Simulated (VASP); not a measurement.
Consider the following.

```
VBr2
1.0
    3.84803     0.00000     0.00000
   -1.92402     3.33249     0.00000
    0.00000     0.00000     6.45389
V Br
1 2
Direct
  0.00000   0.00000   0.00000
  0.33333   0.66667   0.22860
  0.66667   0.33333   0.77140
```

These are PBEsol GGA, VASP's PBE PAW potentials (set 64) (plane waves; VASP 6.6.1) values and carry that method's errors. Run with 300 eV cut-off, 5×5×3 Γ-centred mesh, Fermi-Dirac smearing of 0.020 eV, potentials V_sv Br.

At this cut-off the stress carries a Pulay error, which pulls relaxed volumes low. Energy and stress use the plane-wave basis of the starting cell. The run has a spin-polarised start. Other spin orders were not tried in this run.

Problem. The ions, cell shape and volume are relaxed. What does this cell relax into?

Solution. 
```
VBr2
1.0
    3.76219     0.00000     0.00000
   -1.88109     3.25815     0.00000
    0.00000     0.00000     6.32360
V Br
1 2
Cartesian
 -1.88109   3.25815   0.00000
  0.00000   2.17210   1.42665
  1.88110   1.08605   4.89695
```
Space group P-3m1 (164), at a tolerance of 0.03 Å. The cell ends with 3.00 μB, on the sites 2.63 -0.02 -0.02 μB.

Problem. How do energy and volume change from the first to the last step?

Solution. The energy (σ→0) changes by -22.6 meV/atom and the volume by -6.3 %, in 3 ionic steps.

The structure comes from a computed database's VBr2 entry (P-3m1); how it stands against other phases isn't given here. This run relaxes it. Symmetry was kept, so distortions that lower it aren't found. The run is one of a series of settings (EDIFFG = -0.01, IBRION = 2, ISIF = 3, NSW = 50 against the base run), some of them coarse on purpose.
